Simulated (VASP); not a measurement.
# K2TlIO (P4/mmm) in VASP: further runs

Runs on K2TlIO. Level: PBE. Tasks: single point, relaxation of cell and atoms.

All numbers are computed with VASP 6.6.1; they aren't measurements. Logs are shortened: lines on timing, memory, paths and dates and some standing lists are left out, and cuts for length are marked.

## (1) The cell of the first run

It takes space group P4/mmm (No. 123, tetragonal). The conventional cell has a = 5.497 Å, b = 5.497 Å, c = 5.211 Å, α = 90.00°, β = 90.00°, γ = 90.00°. Within 3.4 Å of Tl (site symmetry 4/mmm) lie 2 O at 2.61 Å. Within 3.6 Å of K (site symmetry mmm) lie 2 O at 2.75 Å. Within 5.0 Å of I (site symmetry 4/mmm) lie 8 K at 3.79 Å and 4 Tl at 3.89 Å and 8 O at 4.68 Å. O (site symmetry 4/mmm) has 2 Tl at 2.61 Å and 4 K at 2.75 Å within 3.4 Å.

## (2) Single point, PBE

The input, INCAR:

```
SYSTEM = K2TlIO
PREC     = Accurate       ! precision mode
ENCUT    = 520            ! plane-wave cutoff, eV
EDIFF    = 1E-6           ! SCF threshold, eV
ISMEAR   = 0              ! smearing method
SIGMA    = 0.03           ! smearing width, eV
LREAL    = .False.        ! projectors in reciprocal space
LASPH    = .True.         ! aspherical terms in the spheres
NELM     = 60             ! most SCF steps
ALGO     = Normal         ! electronic algorithm
ISIF     = 2              ! what is computed and relaxed
LWAVE    = .False.        ! write WAVECAR
LCHARG   = .False.        ! write CHGCAR
GGA      = PE             ! functional
NBANDS   = 30             ! bands
```

The input, KPOINTS:

```
regular mesh
0
Gamma
  4 4 4
  0 0 0
```

The input, POSCAR:

```
K2TlIO
1.0
    5.2107865340      0.0000000000      0.0000000000
    0.0000000000      5.4967426196      0.0000000000
    0.0000000000      0.0000000000      5.4967426196
Tl K I O
1 2 1 1
Direct
    0.5000000000      0.0000000000      0.0000000000
    0.0000000000      0.0000000000      0.5000000000
    0.0000000000      0.5000000000      0.0000000000
    0.5000000000      0.5000000000      0.5000000000
    0.0000000000      0.0000000000      0.0000000000
```

Potentials or basis: VASP PAW PBE potentials, release 64 (Tl_d, K_sv, I, O).

Command:

```bash
$ cat potpaw_PBE.64/Tl_d/POTCAR potpaw_PBE.64/K_sv/POTCAR potpaw_PBE.64/I/POTCAR potpaw_PBE.64/O/POTCAR > POTCAR
$ mpirun -np 1 vasp_std > vasp.out
```

OUTCAR:

```text
SYSTEM = K2TlIO
   PREC = Accurate
   ENCUT = 520
   EDIFF = 1E-6
   ISMEAR = 0
   LREAL = .False.
   LASPH = .True.
   NELM = 60
   ISIF = 2
   GGA = PE

 ion  position               nearest neighbor table
   1  0.500  0.000  0.000-   5 2.61   5 2.61   2 3.79   2 3.79   3 3.79   2 3.79   3 3.79   3 3.79
                             2 3.79   3 3.79
   2  0.000  0.000  0.500-   5 2.75   5 2.75   1 3.79   1 3.79   1 3.79   1 3.79
   3  0.000  0.500  0.000-   5 2.75   5 2.75   1 3.79   1 3.79   1 3.79   1 3.79
   4  0.500  0.500  0.500-
   5  0.000  0.000  0.000-   1 2.61   1 2.61   3 2.75   2 2.75   3 2.75   2 2.75

  LATTYP: Found a simple tetragonal cell.
 ALAT       =     5.4967426196
 C/A-ratio  =     0.9479771739

  Lattice vectors:

 A1 = (   0.0000000000,   5.4967426196,   0.0000000000)
 A2 = (   0.0000000000,   0.0000000000,   5.4967426196)
 A3 = (   5.2107865340,   0.0000000000,   0.0000000000)

Analysis of symmetry for initial positions (statically):
=====================================================================
 Subroutine PRICEL returns:
 Original cell was already a primitive cell.

 Routine SETGRP: Setting up the symmetry group for a
 simple tetragonal supercell.

 Subroutine GETGRP returns: Found 16 space group operations
 (whereof 16 operations were pure point group operations)
 out of a pool of 16 trial point group operations.

The static configuration has the point symmetry D_4h.

Analysis of symmetry for dynamics (positions and initial velocities):
=====================================================================
 Subroutine PRICEL returns:
 Original cell was already a primitive cell.

 Routine SETGRP: Setting up the symmetry group for a
 simple tetragonal supercell.

 Subroutine GETGRP returns: Found 16 space group operations
 (whereof 16 operations were pure point group operations)
 out of a pool of 16 trial point group operations.

The dynamic configuration has the point symmetry D_4h.

 Subroutine INISYM returns: Found 16 space group operations
 (whereof 16 operations are pure point group operations),
 and found     1 'primitive' translations

----------------------------------------------------------------------------------------

                                     Primitive cell

  volume of cell :     157.4396

  direct lattice vectors                    reciprocal lattice vectors
     5.210786534  0.000000000  0.000000000     0.191909608  0.000000000  0.000000000
     0.000000000  5.496742620  0.000000000     0.000000000  0.181925928  0.000000000
     0.000000000  0.000000000  5.496742620     0.000000000  0.000000000  0.181925928

  length of vectors
     5.210786534  5.496742620  5.496742620     0.191909608  0.181925928  0.181925928

  position of ions in fractional coordinates (direct lattice)
     0.500000000  0.000000000  0.000000000
     0.000000000  0.000000000  0.500000000
     0.000000000  0.500000000  0.000000000
     0.500000000  0.500000000  0.500000000
     0.000000000  0.000000000  0.000000000

  ion indices of the primitive-cell ions
   primitive index   ion index
                 1           1
                 2           2
                 3           3
                 4           4
                 5           5

----------------------------------------------------------------------------------------

 KPOINTS: regular mesh

Automatic generation of k-mesh.
 Grid dimensions read from file:
 generate k-points for:    4    4    4

 Generating k-lattice:

  Cartesian coordinates                     Fractional coordinates (reciprocal lattice)
     0.047977402  0.000000000  0.000000000     0.250000000  0.000000000  0.000000000
     0.000000000  0.045481482  0.000000000     0.000000000  0.250000000  0.000000000
     0.000000000  0.000000000  0.045481482     0.000000000  0.000000000  0.250000000

  Length of vectors
     0.047977402  0.045481482  0.045481482

  Shift w.r.t. Gamma in fractional coordinates (k-lattice)
     0.000000000  0.000000000  0.000000000

 Subroutine IBZKPT returns following result:
 ===========================================

 Found     18 irreducible k-points:

 Following reciprocal coordinates:
            Coordinates               Weight
  0.000000  0.000000  0.000000      1.000000
  0.250000  0.000000  0.000000      2.000000
  0.500000  0.000000  0.000000      1.000000
  0.000000  0.250000  0.000000      4.000000
  0.250000  0.250000  0.000000      8.000000
  0.500000  0.250000  0.000000      4.000000
[... 10 lines left out ...]
  0.250000  0.500000  0.500000      2.000000
  0.500000  0.500000  0.500000      1.000000
   k-points           NKPTS =     18   k-points in BZ     NKDIM =     18   number of bands    NBANDS=     30
   number of dos      NEDOS =    301   number of ions     NIONS =      5
   total plane-waves  NPLWV =  70560
   dimension x,y,z NGX =    40 NGY =   42 NGZ =   42
   dimension x,y,z NGXF=    80 NGYF=   84 NGZF=   84
   ions per type =               1   2   1   1
   NGX,Y,Z   is equivalent  to a cutoff of  12.76, 12.70, 12.70 a.u.
   NGXF,Y,Z  is equivalent  to a cutoff of  25.52, 25.41, 25.41 a.u.
 SYSTEM =  K2TlIO
   PREC   = accura    normal or accurate (medium, high low for compatibility)
   ISTART =      0    job   : 0-new  1-cont  2-samecut
   ICHARG =      2    charge: 1-file 2-atom 10-const
   ISPIN  =      1    spin polarized calculation?
   LNONCOLLINEAR =      F non collinear calculations
   LSORBIT =      F    spin-orbit coupling
   LASPH  =      T    aspherical Exc in radial PAW
   ENCUT  =  520.0 eV  38.22 Ry    6.18 a.u.   9.69 10.22 10.22*2*pi/ulx,y,z
   NELM   =     60;   NELMIN=  2; NELMDL= -5     # of ELM steps
   EDIFF  = 0.1E-05   stopping-criterion for ELM
   LREAL  =      F    real-space projection
   EDIFFG = 0.1E-04   stopping-criterion for IOM
   NSW    =      0    number of steps for IOM
   IBRION =     -1    ionic relax: 0-MD 1-quasi-New 2-CG
   NFREE  =      0    steps in history (QN), initial steepest desc. (CG)
   ISIF   =      2    stress and relaxation
   ISYM   =      2    0-nonsym 1-usesym 2-fastsym
   POTIM  = 0.5000    time-step for ionic-motion
   TEBEG  =    0.0;   TEEND  =   0.0 temperature during run
   PSTRESS=    0.0 pullay stress
   NELECT =      44.0000    total number of electrons
   NUPDOWN=      -1.0000    fix difference up-down
   EMIN   =  10.00;   EMAX   =-10.00  energy-range for DOS
   EFERMI =   0.00;   METHOD = LEGACY
   ISMEAR =     0;   SIGMA  =   0.03  broadening in eV -4-tet -1-fermi 0-gaus
   EFERMI_NEDOS =   21; number of points for ismear=-14 and -15
   IALGO  =     38    algorithm
   IMIX   =      4    mixing-type and parameters
     AMIX     =   0.40;   BMIX     =  1.00
     AMIX_MAG =   1.60;   BMIX_MAG =  1.00
  volume/ion in A,a.u.               =      31.49       212.49
  Fermi-wavevector in a.u.,A,eV,Ry     =   1.070338  2.022646 15.587159  1.145624
  Thomas-Fermi vector in A             =   2.206045
   LORBIT       =      0    0 simple, 1 ext, 2 COOP (PROOUT), +10 PAW based schemes
   GGA     = PE    functional components
   LHFCALC =     F    Hartree Fock is set to
   AEXX    =    0.0000 exact exchange contribution
   IVDW    =     0    specifies the selected vdW correction
   LEPSILON=     F    determine dielectric tensor
   LRPA    =     F    only Hartree local field effects (RPA)
 non-spin polarized calculation
 Gauss-broadening in eV      SIGMA  =   0.03
  energy-cutoff  :      520.00
  volume of cell :      157.44
 maximum number of plane-waves:      4316
 NGX is ok and might be reduce to    40
   NGX = 19   NGY = 21   NGZ = 21

 number of electron      43.9999991 magnetization

 Free energy of the ion-electron system (eV)
  ---------------------------------------------------
  ext. energy  EPLUGINS =         0.00000000
  ---------------------------------------------------
  free energy    TOTEN  =       -15.88587683 eV

  energy without entropy =      -15.88587649  energy(sigma->0) =      -15.88587666

 E-fermi :   3.3877     XC(G=0):  -8.0848

 val. band max:        3.3025259656   @ k =   0.5000   0.5000   0.0000
 cond. band min:       3.4729697194   @ k =   0.5000   0.5000   0.0000
 fundamental gap:      0.1704437538
 Fermi energy:         3.3876662856

 k-point     1 :       0.0000    0.0000    0.0000
  band No.  band energies     occupation
      1     -27.8111      2.00000
      2     -27.7784      2.00000
      3     -12.8571      2.00000
      4     -11.4533      2.00000
      5     -11.4533      2.00000
      6     -11.4323      2.00000
[... 22 lines left out ...]
     29       7.0487      0.00000
     30       7.0501      0.00000

 k-point     2 :       0.2500    0.0000    0.0000
  band No.  band energies     occupation
      1     -27.8108      2.00000
      2     -27.7782      2.00000
      3     -12.8021      2.00000
      4     -11.5057      2.00000
      5     -11.4517      2.00000
      6     -11.4517      2.00000
[... 22 lines left out ...]
     29       7.5104      0.00000
     30       7.5109      0.00000

 k-point     3 :       0.5000    0.0000    0.0000
  band No.  band energies     occupation
      1     -27.8106      2.00000
      2     -27.7780      2.00000
      3     -12.7443      2.00000
      4     -11.5677      2.00000
      5     -11.4502      2.00000
      6     -11.4502      2.00000
[... 22 lines left out ...]
     29       7.9488      0.00000
     30       7.9488      0.00000

 k-point     4 :       0.0000    0.2500    0.0000
  band No.  band energies     occupation
      1     -27.8061      2.00000
      2     -27.7830      2.00000
      3     -12.9479      2.00000
      4     -11.4700      2.00000
      5     -11.4383      2.00000
      6     -11.4234      2.00000
[... 22 lines left out ...]
     29       7.7351      0.00000
     30       8.7317      0.00000

 k-point     5 :       0.2500    0.2500    0.0000
  band No.  band energies     occupation
      1     -27.8059      2.00000
      2     -27.7828      2.00000
      3     -12.8959      2.00000
      4     -11.4949      2.00000
      5     -11.4365      2.00000
      6     -11.4363      2.00000
[... 22 lines left out ...]
     29       7.9238      0.00000
     30       8.1991      0.00000
[... 328 lines left out ...]
     29       8.3658      0.00000
     30       8.8947      0.00000

 k-point    16 :       0.0000    0.5000    0.5000
  band No.  band energies     occupation
      1     -27.7939      2.00000
      2     -27.7939      2.00000
      3     -13.1812      2.00000
      4     -11.6536      2.00000
      5     -11.4016      2.00000
      6     -11.4016      2.00000
[... 22 lines left out ...]
     29       8.2242      0.00000
     30       8.2242      0.00000

 k-point    17 :       0.2500    0.5000    0.5000
  band No.  band energies     occupation
      1     -27.7937      2.00000
      2     -27.7937      2.00000
      3     -13.1348      2.00000
      4     -11.6062      2.00000
      5     -11.4098      2.00000
      6     -11.4098      2.00000
[... 22 lines left out ...]
     29       8.7184      0.00000
     30       8.9601      0.00000

 k-point    18 :       0.5000    0.5000    0.5000
  band No.  band energies     occupation
      1     -27.7936      2.00000
      2     -27.7936      2.00000
      3     -13.0868      2.00000
      4     -11.5532      2.00000
      5     -11.4179      2.00000
      6     -11.4179      2.00000
[... 22 lines left out ...]
     29       8.8166      0.00000
     30       8.9038      0.00000

------------------------ aborting loop because EDIFF is reached ----------------------------------------

  FORCE on cell =-STRESS in cart. coord.  units (eV):
  Direction    XX          YY          ZZ          XY          YZ          ZX
  --------------------------------------------------------------------------------------
  -------------------------------------------------------------------------------------
  Total        0.0162385      0.0345637      0.0345637      0.0000000      0.0000000      0.0000000
  in kB        0.1652507      0.3517360      0.3517360      0.0000000      0.0000000      0.0000000
  external PRESSURE =       0.2895742 kB  Pullay stress =       0.0000000 kB

 VOLUME and BASIS-vectors are now :
 -----------------------------------------------------------------------------
  energy-cutoff  :      520.00
  volume of cell :      157.44
      direct lattice vectors                 reciprocal lattice vectors
     5.210786534  0.000000000  0.000000000     0.191909608  0.000000000  0.000000000
     0.000000000  5.496742620  0.000000000     0.000000000  0.181925928  0.000000000
     0.000000000  0.000000000  5.496742620     0.000000000  0.000000000  0.181925928

 POSITION                                       TOTAL-FORCE (eV/Angst)
 -----------------------------------------------------------------------------------
      2.60539      0.00000      0.00000         0.000000      0.000000      0.000000
      0.00000      0.00000      2.74837         0.000000      0.000000      0.000000
      0.00000      2.74837      0.00000         0.000000      0.000000      0.000000
      2.60539      2.74837      2.74837         0.000000      0.000000      0.000000
      0.00000      0.00000      0.00000         0.000000      0.000000      0.000000
 -----------------------------------------------------------------------------------
    total drift:                               -0.000000      0.000000     -0.000000

  FREE ENERGIE OF THE ION-ELECTRON SYSTEM (eV)
  ---------------------------------------------------
  free  energy   TOTEN  =       -15.8858768291 eV

  energy  without entropy=      -15.8858764916  energy(sigma->0) =      -15.88587666
```

It took 43 s on 1 thread of Intel Xeon 6975P-C (Granite Rapids), shared host; peak memory 0.3 GiB.

What came out:

* Free energy: -15.8859 eV
* Pressure: 0.0 GPa
* Band gap on the k mesh: 0.17 eV, direct

Caveat: spin-orbit coupling is left out, which moves the levels of the heavy elements.

## (3) Relaxation of cell and atoms, PBE

This run uses another cell than the first one, of 25.96 Å³/atom, 0.824 times its volume.

The input, INCAR:

```
SYSTEM = K2TlIO
PREC = Accurate
ENCUT = 600
EDIFF = 1E-6
ISMEAR = 0
SIGMA = 0.03
LREAL = .False.
LASPH = .True.
NELM = 100
ALGO = Normal
ISIF = 3
LWAVE = .False.
LCHARG = .False.
GGA = PE
IBRION = 2
NSW = 80
EDIFFG = -0.02
```

KPOINTS is that of step 2.

POSCAR: that of step 2 with these lines changed.

```diff
@@ -2,5 +2,5 @@
 1.0
-    5.2107865340      0.0000000000      0.0000000000
-    0.0000000000      5.4967426196      0.0000000000
-    0.0000000000      0.0000000000      5.4967426196
+    5.0630230789      0.0000000000      0.0000000000
+    0.0000000000      5.0630230789      0.0000000000
+    0.0000000000      0.0000000000      5.0630230789
 Tl K I O
```

Potentials or basis: VASP PAW PBE potentials, release 64 (Tl_d, K_sv, I, O).

Command:

```bash
$ cat potpaw_PBE.64/Tl_d/POTCAR potpaw_PBE.64/K_sv/POTCAR potpaw_PBE.64/I/POTCAR potpaw_PBE.64/O/POTCAR > POTCAR
$ mpirun -np 1 vasp_std > vasp.out
```

Run time: 2.8 min. Hardware: 1 thread of Intel Xeon 6975P-C (Granite Rapids), shared host; peak memory 0.31 GiB.

Results (log left out):

```
Free energy                            : -15.8785 eV
Relaxed volume                         : 31.49 Å³/atom
Relaxed cell                           : a = 5.211 Å, b = 5.497 Å, c = 5.497 Å, α = 90.00°, β = 90.00°, γ = 90.00°
Space group after relaxing (to 0.05 Å) : P4/mmm (No. 123)
Energy gained by relaxing              : 86.9 meV/atom
Ionic steps                            : 9
Pressure after relaxing                : 0.0 GPa
Band gap on the k mesh                 : 0.17 eV, direct
```

The path:
| step | energy change (eV) | largest force (eV/Å) | pressure (GPa) | volume (Å³) |
| --- | --- | --- | --- | --- |
| 1 | 0.0000 | 0.0000 | 5.73 | 129.79 |
| 2 | -0.3854 | 0.0000 | 1.32 | 148.02 |
| 3 | -0.4201 | 0.0000 | -0.32 | 159.08 |
| 4 | -0.4218 | 0.0000 | -0.08 | 157.19 |
| 5 | -0.4218 | 0.0000 | -0.01 | 156.61 |
| 6 | -0.4276 | 0.0000 | 0.03 | 156.54 |
| 7 | -0.4333 | 0.0000 | 0.13 | 156.39 |
| 8 | -0.4336 | 0.0000 | 0.16 | 156.34 |
| 9 | -0.4343 | 0.0000 | 0.03 | 157.47 |

Final structure:
```yaml
crystal:
  lattice:
    - [5.21145, 0.00000, 0.00000]
    - [0.00000, 5.49685, 0.00000]
    - [0.00000, 0.00000, 5.49685]
  atoms:
    - { symbol: Tl, position: [0.50000, 0.00000, 0.00000] }
    - { symbol: K, position: [0.00000, 0.00000, 0.50000] }
    - { symbol: K, position: [0.00000, 0.50000, 0.00000] }
    - { symbol: I, position: [0.50000, 0.50000, 0.50000] }
    - { symbol: O, position: [0.00000, 0.00000, 0.00000] }
```

Levels at points of the mesh, in eV from the valence-band top:
```csv
k point,band 18,band 19,band 20,band 21,band 22,band 23,band 24,band 25,band 26
"(0.00, 0.00, 0.00)",-4.06,-3.89,-2.66,-1.56,-1.56,1.15,2.07,2.50,2.50
"(0.50, 0.00, 0.00)",-4.12,-4.12,-1.43,-1.43,-0.19,1.69,1.69,2.13,3.14
"(0.00, 0.50, 0.00)",-3.86,-3.36,-2.81,-2.29,-1.76,0.19,1.39,2.07,3.86
"(0.50, 0.50, 0.00)",-3.90,-3.55,-1.87,-1.48,0.00,0.17,0.61,1.51,3.76
"(0.00, 0.50, 0.50)",-4.66,-3.95,-2.87,-2.05,-2.05,1.99,1.99,2.74,4.25
"(0.50, 0.50, 0.50)",-4.38,-4.21,-2.01,-2.01,-0.12,1.98,1.98,2.64,2.64
```

Caveat: the volume moved by over 15 % at a fixed basis, so the end points are rough; spin-orbit coupling is left out, which moves the levels of the heavy elements.
